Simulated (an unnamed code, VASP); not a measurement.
## SnSe2: VASP beside the unnamed code

One calculation is typed for both programs; each brings its own data sets. How far apart do they land? Of the first pair: The structure shown is the start of the unnamed-code relaxation below; VASP solves that cell, so the two are compared at the walk's first step.

Method: plane waves, with VASP 6.6.1 beside it; PBE with D3(BJ), in the unnamed code.

### 1. Starting point

The structure is trigonal, space group P-3m1 (No. 164). The conventional cell has a = 3.840 Å, b = 3.840 Å, c = 6.140 Å, α = 90.00°, β = 90.00°, γ = 120.00°. Nearest to Se lie 3 Sn at 2.73 Å. Nearest to Sn lie 6 Se at 2.73 Å. Farther neighbours and most contacts between anions are not listed.

Structure file:

```cif
data_structure
_symmetry_space_group_name_H-M 'P-3m1'
_symmetry_Int_Tables_number 164
_cell_length_a 3.8400
_cell_length_b 3.8400
_cell_length_c 6.1400
_cell_angle_alpha 90.000
_cell_angle_beta 90.000
_cell_angle_gamma 120.000
_cell_volume 78.41
loop_
_atom_site_label
_atom_site_type_symbol
_atom_site_symmetry_multiplicity
_atom_site_Wyckoff_symbol
_atom_site_fract_x
_atom_site_fract_y
_atom_site_fract_z
_atom_site_occupancy
Se1 Se 2 d 0.33333 0.66667 0.74104 1
Sn1 Sn 1 a 0.00000 0.00000 0.00000 1
```

### 2. The unnamed code: relaxation, PBE with D3(BJ)

The unnamed code runs on its default PAW (the set named soft_2) files.

The two programs are compared at the cell with which this relaxation starts, whose forces are those of its first step.

input.yaml

```yaml
crystal:
  lattice:
    - [3.84, 0.0, 0.0]
    - [-1.92, 3.3255375505, 0.0]
    - [0.0, 0.0, 6.14]
  atoms:
    - { symbol: Se, position: [0.3333333333, 0.6666666667, 0.0] }
    - { symbol: Sn, position: [0.0, 0.0, 0.2589576547] }
    - { symbol: Se, position: [0.6666666667, 0.3333333333, 0.5179153094] }
kpoints:
  mp_grid: { grid: [8, 8, 4] }
scf:
  occupations: { method: fixed }
  max_iter: 120
hamiltonian:
  xc: pbe
  dispersion: d3bj
output: {}
relax:
  f_tol: 0.01
  max_steps: 40
  cell: { fix: [a, b, angles] }
```

The run is started by

```
$ dft run input.yaml --threads 4 --pin off --max-ram 10240MiB --backend cpu --events-out ev --progress --plain --runs-dir out
```

Numbers of over 12 decimals in the logs are rounded to 6 here.

The program printed:

```text
Engine: dft, x86_64-unknown-linux-gnu
Pseudopotentials: kind: paw
Pseudopotential: Se, paw, valence charge 16, recommended cutoff 420 eV (normal), Se.paw
Pseudopotential: Sn, paw, valence charge 14, recommended cutoff 420 eV (normal), Sn.paw
Functional definition: PBE
  parameter kappa = 0.804
  parameter beta = 0.066725
  exchange = pbe_x(kappa = kappa, mu = beta*pi^2/3)
  correlation = pbe_c(beta = beta)
Crystal: 3 atoms, lattice volume = 78.408 Å³
Basis set: ecut = 420 eV, 1545 PW (Γ), exchange–correlation on 54×54×90 points (8 copies of the dense FFT grid, shifted against one another)
Bands: 28, of which v1, the nominal top of the filled ones, is band 23 counted from 1 (22 counted from 0)
Symmetry: 12 space group operations
Space group: P-3m1 (ITA 164), of the structure as read, at distance tolerance 4.3e-5 Å
k-points: 35 of 256
Non-local potential: Se, projectors of the file, l = 0: 2, l = 1: 2, l = 2: 3, l = 3: 1
Non-local potential: Sn, projectors of the file, l = 0: 2, l = 1: 2, l = 2: 2, l = 3: 2
PAW form: soft (Blöchl's): semilocal exchange-correlation on the pseudo side does not see the compensation charge
PAW one-centre angular grid: Se, 590 points (default); XC on 64 Gauss nodes
PAW one-centre angular grid: Sn, 590 points (default); XC on 64 Gauss nodes
Initial density: superposition of atomic densities (neutral atoms: chi_scale 0, normalization atom), corrected by the library's trained network
Initial wavefunctions: pseudopotential atomic-orbital guess
Functional: x = pbe(κ = 0.804, μ = 0.219515), c = pbe(β = 0.066725)
SCF iter   1: F=—  HF=-16964.418404 eV  |F-HF|=—  |Δ(HF+E_count)|=         —  Δρ=1.57e-3  dr2=2.73e-3  ethr=1.77e-3  ⟨swp⟩=5.0  Hψ=3563  notcnv=0  defer=103
preconditioner: auto → Resta (q_TF=auto, 2.496 Å⁻¹)  ε∞=2.8  [insulator: Δε(μ)=0.717 eV  Ē_g=16.010 eV  n_scr=22 (ndim 8)  ℏωp=21.4 eV  f_vac=0.061  ε∞_Penn≈2.8]
SCF iter   2: F=—  HF=-16964.417218 eV  |F-HF|=—  |Δ(HF+E_count)|=   1.19e-3  Δρ=7.00e-4  dr2=2.43e-4  ethr=5.93e-6  ⟨swp⟩=2.3  Hψ=2045  notcnv=0  defer=105
SCF iter   3: F=—  HF=-16964.417318 eV  |F-HF|=—  |Δ(HF+E_count)|=   9.97e-5  Δρ=3.42e-4  dr2=5.24e-5  ethr=5.28e-7  ⟨swp⟩=2.0  Hψ=1820  notcnv=0  defer=70
automatic band count: iteration 3 solves 27 bands in place of 28: the levels show a gap, and the empty bands left out lie too high to hold charge; the band table lists the bands solved (type scf.n_extra_bands for more)
SCF iter   4: F=—  HF=-16964.417356 eV  |F-HF|=—  |Δ(HF+E_count)|=   3.82e-5  Δρ=9.50e-5  dr2=4.71e-6  ethr=1.14e-7  ⟨swp⟩=2.0  Hψ=1215  notcnv=0  defer=5
SCF iter   5: F=—  HF=-16964.417361 eV  |F-HF|=—  |Δ(HF+E_count)|=   4.70e-6  Δρ=1.82e-5  dr2=3.05e-7  ethr=1.02e-8  ⟨swp⟩=2.0  Hψ=1238  notcnv=0  defer=12
SCF iter   6: F=-16964.417361 eV  HF=-16964.417361 eV  |F-HF|=3.59e-8  |Δ(HF+E_count)|=   3.66e-7  Δρ=5.77e-6  dr2=3.53e-8  ethr=2.17e-10  ⟨swp⟩=4.6  Hψ=3552  notcnv=0
SCF 1 converged in 6 iterations: F = -16964.417361 eV  dr2 = 3.53e-8
  greatest PAW one-centre occupation: 1.000 electrons in one spin orbital (limit 2), on the Se atom at site 2 (counted from 0), in its partial waves of l = 2
relax step   1: F+E_penalty+E_count = -16964.41736132 eV  Δ(F+E_penalty+E_count) = +0.000e0 eV  max|allowed force component| = 6.854e-2 eV/Å  Δτ_max = 0.0000 Å  P = -0.180 GPa  Ω = 78.408 Å³  fix = [a, b, alpha, beta, gamma]  reactions: a -0.173, b -0.173 GPa  (6 SCF iters, dr2 threshold 1.00e-7 eV, accepted)
[...]
relax step   2: F+E_penalty+E_count = -16964.41878130 eV  Δ(F+E_penalty+E_count) = -1.420e-3 eV  max|allowed force component| = 1.519e-1 eV/Å  Δτ_max = 0.0475 Å  P = -0.637 GPa  Ω = 77.136 Å³  energy of the carried Pulay correction = +2.724e-4 eV  fix = [a, b, alpha, beta, gamma]  reactions: a -0.416, b -0.416 GPa  (6 SCF iters, dr2 threshold 2.94e-7 eV, accepted)
[...]
relax step   3: F+E_penalty+E_count = -16964.42133000 eV  Δ(F+E_penalty+E_count) = -2.549e-3 eV  max|allowed force component| = 2.738e-2 eV/Å  Δτ_max = 0.0114 Å  P = -0.184 GPa  Ω = 77.018 Å³  energy of the carried Pulay correction = +2.978e-4 eV  fix = [a, b, alpha, beta, gamma]  reactions: a -0.129, b -0.129 GPa  (5 SCF iters, dr2 threshold 3.00e-7 eV, accepted)
[...]
relax step   4: F+E_penalty+E_count = -16964.42160921 eV  Δ(F+E_penalty+E_count) = -2.792e-4 eV  max|allowed force component| = 2.837e-4 eV/Å  Δτ_max = 0.0026 Å  P = -0.007 GPa  Ω = 76.722 Å³  energy of the carried Pulay correction = +3.619e-4 eV  fix = [a, b, alpha, beta, gamma]  reactions: a -0.004, b -0.004 GPa  (4 SCF iters, dr2 threshold 2.14e-7 eV, accepted)
[...]
relax step   5: F+E_penalty+E_count = -16964.42127696 eV  Δ(F+E_penalty+E_count) = +3.323e-4 eV  max|allowed force component| = 5.139e-4 eV/Å  Δτ_max = 0.0000 Å  P = -0.008 GPa  Ω = 76.722 Å³  fix = [a, b, alpha, beta, gamma]  reactions: a -0.003, b -0.003 GPa  stress off target by 1.64e-2 GPa on what of the cell is left free  SCF on the basis re-selected at this cell (its energy is not comparable with the rows above)  (6 SCF iters)
basis re-selected at this cell: Δ(F+E_penalty+E_count) = +3.323e-4 eV, ΔP = -0.001 GPa vs the last step (what re-selecting the basis moved, of the pressure what is left beyond the Pulay correction that the steps carried, after the strain that the cell walked since its last selection, with what the two solves' SCF thresholds leave and, on support functions, any second-order correction that the steps lacked; it is no m [...]
SCF converged after 6 iterations
Free energy (F): -16964.421277 eV
Harris-Foulkes:  -16964.421277 eV  (|F-HF|=3.64e-12)
Internal energy: -16964.421277 eV  (E = F + TS)
E sigma→0 (E₀):  -16964.421277 eV
Fermi energy:    8.367442 eV
--- Per-component energies (eV) ---
  E_band       = -851.832844
  E_kinetic    = 424.413150
  E_local      = -5859.823151  (includes V_loc(G=0)·N_el)
  E_nonlocal   = -1222.349365
  E_hartree    = 3010.908300
  E_xc         = -589.717555
  E_vxc        = -291.164905  (∫ρ·V_xc dr)
  E_paw        = -7963.605013  (= ΣΔE_a)
  E_vpaw       = 75.276140  (= ΣTr[D̂ρ^β])
  E_aug_tail   = -0.001196  (compensation charges beyond the density's cutoff)
  E_ewald      = -4763.154253
  E_disp       = -1.092195  (pairwise vdW)
  E_smearing   = -0.000000  (= −TS)
  E_closure    = 0.000000  (closes the sum)
  Σ components = -16964.421277   (vs F -16964.421277, Δ=0.00e0)
--- Forces (eV/Å), atoms counted from 1 ---
  atom   1  Se     0.00000000     0.00000000    -0.00051393
  atom   2  Sn     0.00000000     0.00000000     0.00000000
  atom   3  Se     0.00000000    -0.00000000     0.00051393
  max |Σ_I F_I| component: 4.63e-18 eV/Å
--- Stress (GPa, compression-positive) ---
       -0.003491       0.000000      -0.000000
        0.000000      -0.003491      -0.000000
        0.000000      -0.000000      -0.016415
  P = ⅓ Tr σ = -0.0078 GPa (-0.078 kbar)
--- Relaxed structure (4 steps of the walk, 4 accepted, 1 SCFs on fresh bases) ---
  F+E_penalty+E_count = -16964.42127696 eV   max|allowed force component| = 5.139e-4 eV/Å   (the final SCF, on the basis selected at the relaxed cell)
  cell:  # Å, volume = 76.7221 Å³
    - [3.840000, 0, 0]
    - [-1.920000, 3.325538, 0]
    - [0, 0, 6.007965]
  atoms:
    - { symbol: Se, position: [0.333333, 0.666667, -0.00629753] }
    - { symbol: Sn, position: [0, 0, 0.2589576547] }
    - { symbol: Se, position: [0.666667, 0.333333, 0.524213] }
```

The job ended after 3.2 s (4 threads of Intel Xeon Platinum 8488C (Sapphire Rapids), shared host; peak memory 0.5 GiB).

### 3. VASP: single point, PBE with D3(BJ), start cell, pair 1

The same cell, functional and mesh now go to VASP, with its own data sets.

Lines of VASP's logs that name or quote its potential files are left out.

INCAR

```
SYSTEM = SnSe2
PREC = Accurate
ENCUT = 400
EDIFF = 1E-06
NELM = 120
ISMEAR = 0
SIGMA = 0.01
LREAL = .FALSE.
ALGO = Normal
GGA = PE
IVDW = 12
NBANDS = 19
LORBIT = 11
LWAVE = .FALSE.
LCHARG = .FALSE.
ISIF = 2
LASPH = .TRUE.
GGA_COMPAT = .FALSE.
EFERMI = MIDGAP
```

POSCAR

```
SnSe2
1.0
    3.8400000000      0.0000000000      0.0000000000
   -1.9200000000      3.3255380000      0.0000000000
    0.0000000000      0.0000000000      6.1400000000
Se Sn
2 1
Direct
    0.3333332832      0.6666665664      0.0000000000
    0.6666667168      0.3333334336      0.5179153094
    0.0000000000      0.0000000000      0.2589576547
```

KPOINTS

```
Automatic mesh
0
Gamma
8 8 4
0 0 0
```

Potentials, in the order of the species: Se and Sn_d (PBE family, release 64).

The run is started by

```
$ mpirun -np 1 vasp_std
```

The program printed:

```text
[banner, memory and clock lines left out]
running    1 mpi-ranks, on    1 nodes
 distrk:  each k-point on    1 cores,    1 groups
 distr:  one band on    1 cores,    1 groups

 POSCAR found type information on POSCAR SeSn
 POSCAR found :  2 types and       3 ions
 LDA part: xc-table for (Slater+PW92), standard interpolation
 POSCAR, INCAR and KPOINTS ok, starting setup
 FFT: planning ... GRIDC
 FFT: planning ... GRID_SOFT
 FFT: planning ... GRID
 WAVECAR not read
 entering main loop
       N       E                     dE             d eps       ncg     rms          rms(c)
DAV:   1     0.187026644545E+03    0.18703E+03   -0.10904E+04  1336   0.134E+03
DAV:   2     0.752719430803E+01   -0.17950E+03   -0.17409E+03  1475   0.340E+02
DAV:   3    -0.115002699607E+02   -0.19027E+02   -0.18729E+02  1621   0.108E+02
DAV:   4    -0.120703916510E+02   -0.57012E+00   -0.56922E+00  1570   0.204E+01
DAV:   5    -0.120814520423E+02   -0.11060E-01   -0.11060E-01  1660   0.298E+00    0.489E+00
DAV:   6    -0.118404628709E+02    0.24099E+00   -0.53639E-01  1966   0.757E+00    0.316E+00
DAV:   7    -0.118255825326E+02    0.14880E-01   -0.15064E-01  1507   0.246E+00    0.103E+00
DAV:   8    -0.118257121259E+02   -0.12959E-03   -0.11592E-02  1634   0.102E+00    0.276E-01
DAV:   9    -0.118262096906E+02   -0.49756E-03   -0.15133E-03  1512   0.292E-01    0.846E-02
DAV:  10    -0.118262185040E+02   -0.88133E-05   -0.12032E-04  1719   0.746E-02    0.337E-02
DAV:  11    -0.118262485135E+02   -0.30010E-04   -0.46939E-05  1417   0.395E-02    0.882E-03
DAV:  12    -0.118262484081E+02    0.10539E-06   -0.23528E-06  1396   0.118E-02
   1 F= -.12892884E+02 E0= -.12892884E+02  d E =0.000000E+00
```

[end of part 1 of 2]

[Lines on the potential files, build, host, timing and source positions are cut from VASP's logs without a mark.]

[Logs are printed without paths, hosts, clocks, repeated set-up lines and the standing remarks that a program may print on its own settings, such as how far it seeks lower states.]

[Hosts, paths, dates, database ids (printed as entryN), source tags and the programs' standing remarks are cut or masked in the printed files.]

[VASP runs that did not converge can be left out without a line of their own.]
